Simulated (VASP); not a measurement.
# Si (Imma) in VASP: single point with PBE

Aim: the single point of Si with PBE.

Everything below comes from runs of VASP 6.6.1. Logs are shortened: lines on timing, memory, paths and dates and some standing lists are left out, and cuts for length are marked.

### Step 1. The cell of the first run

The structure is orthorhombic, space group Imma (No. 74). Conventional cell: a = 4.809 Å, b = 4.821 Å, c = 2.649 Å, α = 90.00°, β = 90.00°, γ = 90.00°. Within 3.3 Å of Si (site symmetry mm2) lie 10 Si at 2.50 to 3.13 Å.

### Step 2. Single point, PBE

Contents of INCAR:

```
SYSTEM = Si
  PREC = Accurate
  ENCUT = 520
  EDIFF = 1E-6
  ISMEAR = 0
  SIGMA = 0.1
  LREAL = .False.
  LASPH = .True.
  NELM = 100
  ALGO = Normal
  ISIF = 2
  LWAVE = .False.
  LCHARG = .False.
  GGA = PE
  NBANDS = 11
```

Contents of KPOINTS:

```
regular mesh
0
Gamma
  24 24 24
  0 0 0
```

Contents of POSCAR:

```
Si
1.0
   -2.4047303965      2.4105286303      1.3243040260
    2.4047303965     -2.4105286303      1.3243040260
    2.4047303965      2.4105286303     -1.3243040260
Si
2
Direct
    0.6271286428      0.8771286428      0.7500000000
    0.3728713572      0.1228713572      0.2500000000
```

Potentials or basis: VASP PAW PBE potentials, release 64 (Si).

On the command line:

```
$ cat potpaw_PBE.64/Si/POTCAR > POTCAR
$ mpirun -np 1 vasp_std > vasp.out
```

OUTCAR:

```text
SYSTEM = Si
   PREC = Accurate
   ENCUT = 520
   EDIFF = 1E-6
   ISMEAR = 0
   LREAL = .False.
   LASPH = .True.
   NELM = 100
   ISIF = 2
   GGA = PE

 ion  position               nearest neighbor table
   1  0.627  0.877  0.750-   2 2.50   2 2.50   2 2.50   2 2.50   2 3.11   2 3.11   2 3.13   2 3.13

   2  0.373  0.123  0.250-   1 2.50   1 2.50   1 2.50   1 2.50   1 3.11   1 3.11   1 3.13   1 3.13

  LATTYP: Found a body centered orthorhombic cell.
 ALAT       =     2.6486080520
 B/A-ratio  =     1.8158446620
 C/A-ratio  =     1.8202229873

  Lattice vectors:

 A1 = (   2.4047303965,  -2.4105286303,   1.3243040260)
 A2 = (  -2.4047303965,  -2.4105286303,  -1.3243040260)
 A3 = (   2.4047303965,   2.4105286303,  -1.3243040260)

Analysis of symmetry for initial positions (statically):
=====================================================================
 Subroutine PRICEL returns:
 Original cell was already a primitive cell.

 Routine SETGRP: Setting up the symmetry group for a
 body centered orthorhombic supercell.

 Subroutine GETGRP returns: Found  8 space group operations
 (whereof  4 operations were pure point group operations)
 out of a pool of  8 trial point group operations.

The static configuration has the point symmetry C_2h.
 The point group associated with its full space group is D_2h.

Analysis of symmetry for dynamics (positions and initial velocities):
=====================================================================
 Subroutine PRICEL returns:
 Original cell was already a primitive cell.

 Routine SETGRP: Setting up the symmetry group for a
 body centered orthorhombic supercell.

 Subroutine GETGRP returns: Found  8 space group operations
 (whereof  4 operations were pure point group operations)
 out of a pool of  8 trial point group operations.

The dynamic configuration has the point symmetry C_2h.
 The point group associated with its full space group is D_2h.

 Subroutine INISYM returns: Found  8 space group operations
 (whereof  4 operations are pure point group operations),
 and found     1 'primitive' translations

----------------------------------------------------------------------------------------

                                     Primitive cell

  volume of cell :      30.7062

  direct lattice vectors                    reciprocal lattice vectors
    -2.404730397  2.410528630  1.324304026     0.000000000  0.207423382  0.377556807
     2.404730397 -2.410528630  1.324304026     0.207923516  0.000000000  0.377556807
     2.404730397  2.410528630 -1.324304026     0.207923516  0.207423382  0.000000000

  length of vectors
     3.653376207  3.653376207  3.653376207     0.430782546  0.431023586  0.293694821

  position of ions in fractional coordinates (direct lattice)
     0.627128643  0.877128643  0.750000000
     0.372871357  0.122871357  0.250000000

  ion indices of the primitive-cell ions
   primitive index   ion index
                 1           1
                 2           2

----------------------------------------------------------------------------------------

 KPOINTS: regular mesh

Automatic generation of k-mesh.
 Grid dimensions read from file:
 generate k-points for:   24   24   24

 Generating k-lattice:

  Cartesian coordinates                     Fractional coordinates (reciprocal lattice)
     0.000000000  0.008642641  0.015731534     0.041666667 -0.000000000  0.000000000
     0.008663480  0.000000000  0.015731534    -0.000000000  0.041666667  0.000000000
     0.008663480  0.008642641  0.000000000     0.000000000  0.000000000  0.041666667

  Length of vectors
     0.017949273  0.017959316  0.012237284

  Shift w.r.t. Gamma in fractional coordinates (k-lattice)
     0.000000000  0.000000000  0.000000000

 Subroutine IBZKPT returns following result:
 ===========================================

 Found   1963 irreducible k-points:

 Following reciprocal coordinates:
            Coordinates               Weight
  0.000000  0.000000  0.000000      1.000000
  0.041667  0.000000  0.000000      4.000000
  0.083333  0.000000 -0.000000      4.000000
  0.125000  0.000000 -0.000000      4.000000
  0.166667  0.000000  0.000000      4.000000
  0.208333  0.000000  0.000000      4.000000
[... 16 lines left out ...]
  0.375000  0.041667  0.000000      8.000000
  0.416667  0.041667 -0.000000      8.000000
 [... further k-points ...]
   k-points           NKPTS =   1963   k-points in BZ     NKDIM =   1963   number of bands    NBANDS=     11
   number of dos      NEDOS =    301   number of ions     NIONS =      2
   total plane-waves  NPLWV =  21952
   dimension x,y,z NGX =    28 NGY =   28 NGZ =   28
   dimension x,y,z NGXF=    56 NGYF=   56 NGZF=   56
   ions per type =               2
   NGX,Y,Z   is equivalent  to a cutoff of  12.74, 12.74, 12.74 a.u.
   NGXF,Y,Z  is equivalent  to a cutoff of  25.48, 25.48, 25.48 a.u.
 SYSTEM =  Si
   PREC   = accura    normal or accurate (medium, high low for compatibility)
   ISTART =      0    job   : 0-new  1-cont  2-samecut
   ICHARG =      2    charge: 1-file 2-atom 10-const
   ISPIN  =      1    spin polarized calculation?
   LNONCOLLINEAR =      F non collinear calculations
   LSORBIT =      F    spin-orbit coupling
   LASPH  =      T    aspherical Exc in radial PAW
   ENCUT  =  520.0 eV  38.22 Ry    6.18 a.u.   6.79  6.79  6.79*2*pi/ulx,y,z
   NELM   =    100;   NELMIN=  2; NELMDL= -5     # of ELM steps
   EDIFF  = 0.1E-05   stopping-criterion for ELM
   LREAL  =      F    real-space projection
   EDIFFG = 0.1E-04   stopping-criterion for IOM
   NSW    =      0    number of steps for IOM
   IBRION =     -1    ionic relax: 0-MD 1-quasi-New 2-CG
   NFREE  =      0    steps in history (QN), initial steepest desc. (CG)
   ISIF   =      2    stress and relaxation
   ISYM   =      2    0-nonsym 1-usesym 2-fastsym
   POTIM  = 0.5000    time-step for ionic-motion
   TEBEG  =    0.0;   TEEND  =   0.0 temperature during run
   PSTRESS=    0.0 pullay stress
   NELECT =       8.0000    total number of electrons
   NUPDOWN=      -1.0000    fix difference up-down
   EMIN   =  10.00;   EMAX   =-10.00  energy-range for DOS
   EFERMI =   0.00;   METHOD = LEGACY
   ISMEAR =     0;   SIGMA  =   0.10  broadening in eV -4-tet -1-fermi 0-gaus
   EFERMI_NEDOS =   21; number of points for ismear=-14 and -15
   IALGO  =     38    algorithm
   IMIX   =      4    mixing-type and parameters
     AMIX     =   0.40;   BMIX     =  1.00
     AMIX_MAG =   1.60;   BMIX_MAG =  1.00
  volume/ion in A,a.u.               =      15.35       103.61
  Fermi-wavevector in a.u.,A,eV,Ry     =   1.045593  1.975884 14.874772  1.093265
  Thomas-Fermi vector in A             =   2.180395
   LORBIT       =      0    0 simple, 1 ext, 2 COOP (PROOUT), +10 PAW based schemes
   GGA     = PE    functional components
   LHFCALC =     F    Hartree Fock is set to
   AEXX    =    0.0000 exact exchange contribution
   IVDW    =     0    specifies the selected vdW correction
   LEPSILON=     F    determine dielectric tensor
   LRPA    =     F    only Hartree local field effects (RPA)
 non-spin polarized calculation
 Gauss-broadening in eV      SIGMA  =   0.10
  energy-cutoff  :      520.00
  volume of cell :       30.71
 maximum number of plane-waves:       843
   NGX = 13   NGY = 13   NGZ = 13

 number of electron       7.9999999 magnetization

 Free energy of the ion-electron system (eV)
  ---------------------------------------------------
  ext. energy  EPLUGINS =         0.00000000
  ---------------------------------------------------
  free energy    TOTEN  =       -10.26933531 eV

  energy without entropy =      -10.26556861  energy(sigma->0) =      -10.26745196

 E-fermi :   9.0525     XC(G=0): -10.8770

 val. band max:        9.0518905417   @ k =  -0.2917   0.5000   0.1250
 cond. band min:       9.0537332478   @ k =  -0.4583  -0.2917   0.0417
 fundamental gap:      0.0018427061
 Fermi energy:         9.0524535864

 k-point     1 :       0.0000    0.0000    0.0000
  band No.  band energies     occupation
      1      -4.6157      2.00000
      2       6.5531      2.00000
      3       6.5775      2.00000
      4       6.9431      2.00000
      5      10.6605      0.00000
      6      16.6055      0.00000
      7      17.8141      0.00000
      8      17.8819      0.00000
      9      18.3336      0.00000
     10      19.1854      0.00000
     11      19.6508      0.00000

 k-point     2 :       0.0417    0.0000    0.0000
  band No.  band energies     occupation
      1      -4.5693      2.00000
      2       6.2856      2.00000
      3       6.5329      2.00000
      4       7.3150      2.00000
      5      10.7661      0.00000
      6      16.2636      0.00000
      7      17.4638      0.00000
      8      17.8340      0.00000
      9      17.8449      0.00000
     10      19.3210      0.00000
     11      19.9803      0.00000

 k-point     3 :       0.0833    0.0000   -0.0000
  band No.  band energies     occupation
      1      -4.4302      2.00000
      2       5.9435      2.00000
      3       6.4827      2.00000
      4       7.8945      2.00000
      5      11.0713      0.00000
      6      15.4971      0.00000
      7      16.2276      0.00000
      8      17.4914      0.00000
      9      17.6305      0.00000
     10      18.8826      0.00000
     11      20.7333      0.00000

 k-point     4 :       0.1250    0.0000   -0.0000
  band No.  band energies     occupation
      1      -4.1986      2.00000
      2       5.6749      2.00000
      3       6.4264      2.00000
      4       8.5475      2.00000
      5      11.5473      0.00000
      6      14.4707      0.00000
      7      14.9590      0.00000
      8      16.8071      0.00000
      9      17.1272      0.00000
     10      18.3851      0.00000
     11      20.1508      0.00000

 k-point     5 :       0.1667    0.0000    0.0000
  band No.  band energies     occupation
      1      -3.8750      2.00000
      2       5.4882      2.00000
      3       6.3890      2.00000
      4       9.2321      0.01109
      5      12.1555      0.00000
      6      13.1892      0.00000
      7      13.8460      0.00000
      8      16.1093      0.00000
      9      16.3211      0.00000
     10      17.7631      0.00000
     11      19.9776      0.00000
[... 211 lines left out ...]
 k-point    21 :       0.2917    0.0417   -0.0000
  band No.  band energies     occupation
      1      -1.8235      2.00000
      2       5.6822      2.00000
      3       7.0171      2.00000
      4       7.4226      2.00000
      5       9.8527      0.00000
      6      12.0984      0.00000
      7      12.6910      0.00000
      8      14.3798      0.00000
      9      15.6603      0.00000
     10      15.9251      0.00000
     11      20.9591      0.00000

 k-point    22 :       0.3333    0.0417   -0.0000
  band No.  band energies     occupation
      1      -1.0754      2.00000
      2       5.5016      2.00000
      3       6.3981      2.00000
      4       7.2852      2.00000
      5       9.0540      0.98208
      6      11.3964      0.00000
      7      13.2819      0.00000
      8      14.3432      0.00000
      9      15.6502      0.00000
     10      16.9217      0.00000
     11      21.5383      0.00000

 k-point    23 :       0.3750    0.0417    0.0000
  band No.  band energies     occupation
      1      -0.2464      2.00000
      2       4.5105      2.00000
      3       6.4415      2.00000
      4       7.3741      2.00000
      5       8.3869      2.00000
      6      10.7981      0.00000
      7      13.3515      0.00000
      8      14.6468      0.00000
      9      15.9745      0.00000
     10      18.1285      0.00000
     11      22.0736      0.00000

 k-point    24 :       0.4167    0.0417   -0.0000
  band No.  band energies     occupation
      1       0.6489      2.00000
      2       3.3865      2.00000
      3       6.7507      2.00000
      4       7.2168      2.00000
      5       8.0152      2.00000
      6      10.4086      0.00000
      7      13.2513      0.00000
      8      14.7611      0.00000
      9      16.8372      0.00000
     10      19.3818      0.00000
     11      21.2836      0.00000

 [... further k-points ...]

------------------------ aborting loop because EDIFF is reached ----------------------------------------

  FORCE on cell =-STRESS in cart. coord.  units (eV):
  Direction    XX          YY          ZZ          XY          YZ          ZX
  --------------------------------------------------------------------------------------
  -------------------------------------------------------------------------------------
  Total       -0.0095440     -0.0188764     -0.0075622      0.0000000      0.0000000      0.0000000
  in kB       -0.4979855     -0.9849236     -0.3945798      0.0000000      0.0000000      0.0000000
  external PRESSURE =      -0.6258296 kB  Pullay stress =       0.0000000 kB

 VOLUME and BASIS-vectors are now :
 -----------------------------------------------------------------------------
  energy-cutoff  :      520.00
  volume of cell :       30.71
      direct lattice vectors                 reciprocal lattice vectors
    -2.404730397  2.410528630  1.324304026     0.000000000  0.207423382  0.377556807
     2.404730397 -2.410528630  1.324304026     0.207923516  0.000000000  0.377556807
     2.404730397  2.410528630 -1.324304026     0.207923516  0.207423382  0.000000000

 POSITION                                       TOTAL-FORCE (eV/Angst)
 -----------------------------------------------------------------------------------
      2.40473      1.20526      0.99887        -0.000000     -0.000000     -0.001218
      0.00000      1.20526      0.32544         0.000000      0.000000      0.001218
 -----------------------------------------------------------------------------------
    total drift:                               -0.000000      0.000000      0.000000

  FREE ENERGIE OF THE ION-ELECTRON SYSTEM (eV)
  ---------------------------------------------------
  free  energy   TOTEN  =       -10.2693353117 eV

  energy  without entropy=      -10.2655686116  energy(sigma->0) =      -10.26745196
```

Run time: 7.8 min. Hardware: 1 thread of Intel Xeon Platinum 8375C at 2.90GHz (Ice Lake), shared host; peak memory 0.59 GiB.

What came out:

```
Free energy            : -10.2693 eV
Pressure               : -0.1 GPa
Band gap on the k mesh : zero (band 4 reaches 11.14 eV, above the bottom of band 5 at 4.74 eV)
```

Levels at points of the mesh, in eV from the Fermi level:
```csv
k point,band 1,band 2,band 3,band 4,band 5,band 6,band 7,band 8
"(0.00, 0.00, 0.00)",-13.67,-2.50,-2.47,-2.11,1.61,7.55,8.76,8.83
"(0.50, 0.00, 0.00)",-7.53,-6.69,-2.10,-1.67,-1.52,1.16,4.43,5.41
"(0.00, 0.50, 0.00)",-7.52,-6.68,-2.14,-1.69,-1.55,1.19,4.46,5.46
"(0.50, 0.50, 0.00)",-10.60,-10.60,0.31,0.31,2.50,2.50,8.36,8.36
"(0.50, 0.50, 0.50)",-8.31,-8.26,-6.72,-6.71,5.85,5.89,12.75,12.78
```
